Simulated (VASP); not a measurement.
Method: PBEsol GGA, VASP's PBE PAW potentials (set 64) (plane waves; VASP).

Input for VASP

**POSCAR**
```
AgTe4Au
1
    0.0000000000     8.8410340305    -0.0241597669
    4.3568606771     0.0000000000     0.0000000000
    0.0000000000    -5.7184657095    -8.3509551918
Ag Te Au
2 8 2
Direct
  0.5000000000   0.4894127226   0.7500000000
  0.5000000000   0.5105872774   0.2500000000
  0.3028698129   0.9798191968   0.2969396822
  0.6971301871   0.9798191968   0.2030603178
  0.6971301871   0.0201808032   0.7030603178
  0.3028698129   0.0201808032   0.7969396822
  0.8109700558   0.5750187986   0.0491252104
  0.1890299442   0.5750187986   0.4508747896
  0.1890299442   0.4249812014   0.9508747896
  0.8109700558   0.4249812014   0.5491252104
  0.0000000000   0.0000000000   0.0000000000
  0.0000000000   0.0000000000   0.5000000000
```

**KPOINTS**
```
k-points along high-symmetry lines
9
Line-mode
Reciprocal
  0.000000   0.000000   0.000000 ! GAMMA
  0.000000   0.500000   0.000000 ! Z

  0.000000   0.500000   0.000000 ! Z
  0.000000   0.500000   0.500000 ! D

  0.000000   0.500000   0.500000 ! D
  0.000000   0.000000   0.500000 ! B

  0.000000   0.000000   0.500000 ! B
  0.000000   0.000000   0.000000 ! GAMMA

  0.000000   0.000000   0.000000 ! GAMMA
 -0.500000   0.000000   0.500000 ! A

 -0.500000   0.000000   0.500000 ! A
 -0.500000   0.500000   0.500000 ! E

 -0.500000   0.500000   0.500000 ! E
  0.000000   0.500000   0.000000 ! Z

  0.000000   0.500000   0.000000 ! Z
 -0.500000   0.500000   0.000000 ! C_2

 -0.500000   0.500000   0.000000 ! C_2
 -0.500000   0.000000   0.000000 ! Y_2

 -0.500000   0.000000   0.000000 ! Y_2
  0.000000   0.000000   0.000000 ! GAMMA
```

### INCAR
```
SYSTEM  =  AgTe4Au
PREC  =  Accurate; ENCUT  =  400; LREAL  =  .FALSE.
LASPH  =  .TRUE.; ICHARG  =  11
EDIFF  =  1E-7; NELM  =  100; ALGO  =  Normal
LMAXMIX  =  6
ISMEAR  =  0; SIGMA  =  0.05
GGA  =  PS
LWAVE  =  .FALSE.; LCHARG  =  .FALSE.; LORBIT  =  11
```

POTCAR, in this order: Ag Te Au (PBE.64 set). Program: vasp_std. Read from the step before: CHGCAR.

The resulting files:

OSZICAR:
```
       N       E                     dE             d eps       ncg     rms          rms(c)
DAV:   1     0.454057280937E+03    0.45406E+03   -0.33687E+04  9900   0.117E+03
DAV:   2    -0.132783003999E+02   -0.46734E+03   -0.45314E+03 11537   0.236E+02
DAV:   3    -0.419669544329E+02   -0.28689E+02   -0.27937E+02 11434   0.557E+01
DAV:   4    -0.426392534606E+02   -0.67230E+00   -0.66995E+00 11789   0.907E+00
DAV:   5    -0.426512745067E+02   -0.12021E-01   -0.12018E-01 11512   0.129E+00
DAV:   6    -0.426515807573E+02   -0.30625E-03   -0.30622E-03 11902   0.200E-01
DAV:   7    -0.426515898573E+02   -0.91000E-05   -0.91000E-05 11510   0.329E-02
DAV:   8    -0.426515902486E+02   -0.39126E-06   -0.39126E-06 11381   0.611E-03
DAV:   9    -0.426515902630E+02   -0.14435E-07   -0.14697E-07  7625   0.120E-03
   1 F= -.42651590E+02 E0= -.42650547E+02  d E =-.208594E-02
```

OUTCAR:
```
 val. band max:        6.9167757996   @ k =   0.0000   0.5000   0.3750

 cond. band min:       6.9598734909   @ k =  -0.5000   0.1250   0.0000



 k-point     1 :       0.0000    0.0000    0.0000
  band No.  band energies     occupation
      1      -6.3930      2.00000
      2      -5.2980      2.00000
      3      -5.2764      2.00000
      4      -5.2539      2.00000
      5      -4.4287      2.00000
      6      -4.0760      2.00000
      7      -3.5193      2.00000
      8      -2.8644      2.00000
      9       0.4612      2.00000
     10       0.7808      2.00000
     11       0.7967      2.00000
     12       1.2173      2.00000
     13       1.4381      2.00000
     14       1.5012      2.00000
     15       1.7473      2.00000
     16       1.7935      2.00000
     17       2.0192      2.00000
     18       2.0718      2.00000
     19       2.1704      2.00000
     20       2.1818      2.00000
     21       2.2780      2.00000
     22       2.3410      2.00000
     23       2.4789      2.00000
     24       2.5109      2.00000
     25       2.5185      2.00000
     26       2.5276      2.00000
     27       2.5750      2.00000
     28       2.5891      2.00000
     29       3.0826      2.00000
     30       3.1191      2.00000
     31       3.2068      2.00000
     32       3.3429      2.00000
     33       3.5582      2.00000
     34       3.6374      2.00000
     35       4.6977      2.00000
     36       4.7861      2.00000
     37       4.9613      2.00000
     38       5.2292      2.00000
     39       5.2406      2.00000
     40       5.4732      2.00000
     41       5.4771      2.00000
     42       5.8943      2.00000
     43       6.1091      2.00000
     44       6.2141      2.00000
     45       6.4096      2.00000
     46       6.4696      2.00000
     47       7.1437      0.00000
     48       7.3305      0.00000
     49       7.5121      0.00000
     50       7.9493      0.00000
     51       8.5278      0.00000
     52       8.6696      0.00000
...
```

The density is held fixed in this step, so its total energy and stress have no physical meaning. Unless said otherwise, spin-orbit coupling is left out, though it shifts the bands of the heavy elements here.

The compound is AgTe4Au in the sg13 structure. It was relaxed first. At this level it is a metal: bands cross the Fermi level along the path, so the "val. band max" and "cond. band min" lines don't mark a band gap.
